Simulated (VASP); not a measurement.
Method: PBE GGA, VASP's PBE PAW potentials (set 64) (plane waves; VASP).

A VASP calculation is set up with these files.

### INCAR
```
# general
SYSTEM   =  Ge(111) with 2 F and Cl
PREC     =  Normal
ENCUT    =  450
LREAL    =  Auto
LASPH    =  .True.
SYMPREC  =  1E-4

# electronic loop
EDIFF    =  1E-6
NELM     =  100
NELMIN   =  4
ALGO     =  Normal
LMAXMIX  =  4

# smearing
ISMEAR   =  0
SIGMA    =  0.05

# functional
GGA      =  PE

# output
LWAVE    =  .False.
LCHARG   =  .False.
LORBIT   =  11
LVHAR    =  .True.

# other
LDIPOL   =  .True.
IDIPOL   =  3
DIPOL    =  0.5 0.5 0.5
```

File POSCAR:
```
Ge(111) with 2 F and Cl
1
    8.1458700000     0.0000000000     0.0000000000
   -4.0729350000     7.0545300000     0.0000000000
    0.0000000000     0.0000000000    29.5479970000
Ge H F Cl
32 4 2 2
Direct
  0.0000673313   0.0000336657   0.3079243906
  0.1667149444   0.3333569722   0.3348366945
  0.1665995277   0.3332992638   0.4191468790
  0.3332520407   0.1666265204   0.4476138984
  0.3333597739   0.1666803870   0.5323280108
  0.9999644458   0.9999822229   0.5608917528
  0.9983401744   0.9991700872   0.6455944716
  0.1669566363   0.3334778182   0.6710808490
  0.0000673313   0.5000336657   0.3079243906
  0.1667149444   0.8333569722   0.3348366945
  0.1665995277   0.8332992638   0.4191468790
  0.3332520407   0.6666265204   0.4476138984
  0.3333597739   0.6666803870   0.5323280108
  0.9999644458   0.4999822229   0.5608917528
  0.9983401744   0.4991700872   0.6455944716
  0.1669566363   0.8334778182   0.6710808490
  0.5001071450   0.0000535724   0.3079674245
  0.6667459541   0.3333724771   0.3348696478
  0.6667073913   0.3333531956   0.4191980379
  0.8333853576   0.1666931788   0.4476482177
  0.8336015263   0.1668012632   0.5323525151
  0.5000884168   0.0000442083   0.5607743734
  0.5012057890   0.0006028945   0.6454078643
  0.6660898189   0.3330444094   0.6725872932
  0.5001071450   0.5000535724   0.3079674245
  0.6667459541   0.8333724771   0.3348696478
  0.6667073913   0.8333531956   0.4191980379
  0.8333853576   0.6666931788   0.4476482177
  0.8336015263   0.6668012632   0.5323525151
  0.5000884168   0.5000442083   0.5607743734
  0.5012057890   0.5006028945   0.6454078643
  0.6660898189   0.8330444094   0.6725872932
  0.0000106689   0.0000053344   0.2548003079
  0.0000106689   0.5000053344   0.2548003079
  0.5000754309   0.0000377155   0.2548349578
  0.5000754309   0.5000377155   0.2548349578
  0.1667724617   0.8333857308   0.7316297763
  0.1667724617   0.3333857308   0.7316297763
  0.6666231650   0.8333110825   0.7462506377
  0.6666231650   0.3333110825   0.7462506377
```

KPOINTS:
```
Automatic mesh
0
Gamma
4 4 1
0 0 0
```

POTCAR, in this order: Ge H F Cl (PBE.64 set). Program: vasp_std. Read from the step before: WAVECAR.

The run wrote:

File OSZICAR:
```
       N       E                     dE             d eps       ncg     rms          rms(c)
DAV:   1    -0.170998704737E+03   -0.17100E+03   -0.35752E-06  1436   0.104E-02    0.298E-03
DAV:   2    -0.170998704278E+03    0.45920E-06   -0.12327E-06  1180   0.862E-03    0.158E-03
DAV:   3    -0.170998704164E+03    0.11440E-06   -0.41860E-07   860   0.272E-03    0.125E-03
DAV:   4    -0.170998704115E+03    0.49272E-07   -0.37562E-07   812   0.172E-03
   1 F= -.17099870E+03 E0= -.17099847E+03  d E =-.465165E-03
```

File OUTCAR:
```
------------------------ aborting loop because EDIFF is reached ----------------------------------------
  FORCE on cell =-STRESS in cart. coord.  units (eV):
  Direction    XX          YY          ZZ          XY          YZ          ZX
  --------------------------------------------------------------------------------------
  Total        3.6822467      3.7865399     -1.5741885     -0.0903209      0.0314587      0.0544880
  in kB        3.4744803      3.5728889     -1.4853668     -0.0852246      0.0296836      0.0514136
  external PRESSURE =       1.8540008 kB  Pullay stress =       0.0000000 kB
  volume of cell :     1697.98
      direct lattice vectors                 reciprocal lattice vectors
     8.145870000  0.000000000  0.000000000     0.122761596  0.070876444  0.000000000
    -4.072935000  7.054530000  0.000000000     0.000000000  0.141752888  0.000000000
     0.000000000  0.000000000 29.547997000     0.000000000  0.000000000  0.033843242
 POSITION                                       TOTAL-FORCE (eV/Angst)
 -----------------------------------------------------------------------------------
      0.00041      0.00024      9.09855         0.000790      0.000456      0.002110
      0.00030      2.35168      9.89375         0.000987      0.000570      0.000596
     -0.00041      2.35127     12.38495        -0.000855     -0.000493     -0.004891
      2.03597      1.17547     13.22609         0.003835      0.002214      0.001955
      2.03663      1.17585     15.72923        -0.004267     -0.002464      0.008386
      4.07272      7.05440     16.57323         0.012213      0.007051      0.004689
      4.06279      7.04868     19.07602        -0.004994     -0.002883     -0.003314
      0.00177      2.35253     19.82909         0.002792      0.001612     -0.000522
     -2.03606      3.52750      9.09855         0.000790      0.000456      0.002110
     -2.03617      5.87894      9.89375         0.000987      0.000570      0.000596
     -2.03688      5.87853     12.38495        -0.000855     -0.000493     -0.004891
     -0.00050      4.70274     13.22609         0.003835      0.002214      0.001955
      0.00016      4.70312     15.72923        -0.004267     -0.002464      0.008386
      6.10919      3.52714     16.57323         0.012213      0.007051      0.004689
      6.09926      3.52141     19.07602        -0.004994     -0.002883     -0.003314
     -2.03469      5.87979     19.82909         0.002792      0.001612     -0.000522
      4.07359      0.00038      9.09982         0.000827      0.000477      0.004227
      4.07342      2.35179      9.89473        -0.006151     -0.003551     -0.003281
      4.07319      2.35165     12.38646        -0.001195     -0.000690      0.001402
      6.10972      1.17594     13.22711         0.002278      0.001315     -0.004865
      6.11104      1.17670     15.72995        -0.009557     -0.005518     -0.024700
      4.07348      0.00031     16.56976         0.007751      0.004475     -0.015248
      4.08030      0.00425     19.07051        -0.003558     -0.002054      0.003068
      4.06941      2.34947     19.87361         0.000175      0.000101     -0.008024
      2.03712      3.52764      9.09982         0.000827      0.000477      0.004227
      2.03695      5.87905      9.89473        -0.006151     -0.003551     -0.003281
      2.03672      5.87892     12.38646        -0.001195     -0.000690      0.001402
      4.07325      4.70321     13.22711         0.002278      0.001315     -0.004865
      4.07457      4.70397     15.72995        -0.009557     -0.005518     -0.024700
      2.03701      3.52758     16.56976         0.007751      0.004475     -0.015248
      2.04383      3.53152     19.07051        -0.003558     -0.002054      0.003068
      2.03295      5.87674     19.87361         0.000175      0.000101     -0.008024
      0.00007      0.00004      7.52884        -0.001084     -0.000626      0.011499
     -2.03640      3.52730      7.52884        -0.001084     -0.000626      0.011499
      4.07340      0.00027      7.52986         0.000105      0.000060      0.014908
      2.03693      3.52753      7.52986         0.000105      0.000060      0.014908
     -2.03582      5.87914     21.61819         0.001813      0.001047     -0.000061
      0.00065      2.35188     21.61819         0.001813      0.001047     -0.000061
      2.03620      5.87862     22.05021        -0.001906     -0.001101      0.012068
      4.07267      2.35135     22.05021        -0.001906     -0.001101      0.012068
 -----------------------------------------------------------------------------------
    total drift:                                0.013568      0.037695     -0.000237
  FREE ENERGIE OF THE ION-ELECTRON SYSTEM (eV)
  ---------------------------------------------------
  free  energy   TOTEN  =      -170.9987041145 eV

  energy  without entropy=     -170.9982389500  energy(sigma->0) =     -170.99847153

 total charge

# of ion       s       p       d       tot
------------------------------------------
    1        1.109   1.283   0.068   2.459
    2        1.123   1.233   0.054   2.410
    3        1.129   1.213   0.054   2.397
    4        1.132   1.206   0.054   2.392
    5        1.133   1.204   0.054   2.391
    6        1.132   1.207   0.054   2.393
    7        1.138   1.240   0.052   2.430
    8        1.113   1.153   0.131   2.396
    9        1.109   1.283   0.068   2.459
   10        1.123   1.233   0.054   2.410
   11        1.129   1.213   0.054   2.397
   12        1.132   1.206   0.054   2.392
   13        1.133   1.204   0.054   2.391
   14        1.132   1.207   0.054   2.393
   15        1.138   1.240   0.052   2.430
   16        1.113   1.153   0.131   2.396
   17        1.109   1.283   0.068   2.459
   18        1.123   1.233   0.054   2.410
   19        1.129   1.213   0.054   2.396
   20        1.132   1.206   0.054   2.392
   21        1.133   1.204   0.054   2.391
   22        1.132   1.208   0.054   2.394
   23        1.138   1.235   0.052   2.425
   24        1.118   1.174   0.097   2.389
   25        1.109   1.283   0.068   2.459
   26        1.123   1.233   0.054   2.410
   27        1.129   1.213   0.054   2.396
   28        1.132   1.206   0.054   2.392
   29        1.133   1.204   0.054   2.391
   30        1.132   1.208   0.054   2.394
   31        1.138   1.235   0.052   2.425
   32        1.118   1.174   0.097   2.389
   33        0.527   0.011   0.000   0.538
   34        0.527   0.011   0.000   0.538
   35        0.527   0.011   0.000   0.538
   36        0.527   0.011   0.000   0.538
   37        1.762   4.308   0.000   6.070
   38        1.762   4.308   0.000   6.070
   39        1.610   3.478   0.000   5.088
   40        1.610   3.478   0.000   5.088
--------------------------------------------------
tot         44.899  54.605   2.016 101.520
```
(Selected blocks of OUTCAR.)

At this cut-off the stress carries a Pulay error, which pulls relaxed volumes low.

The cell is a thin slab with vacuum, built from Ge (diamond).
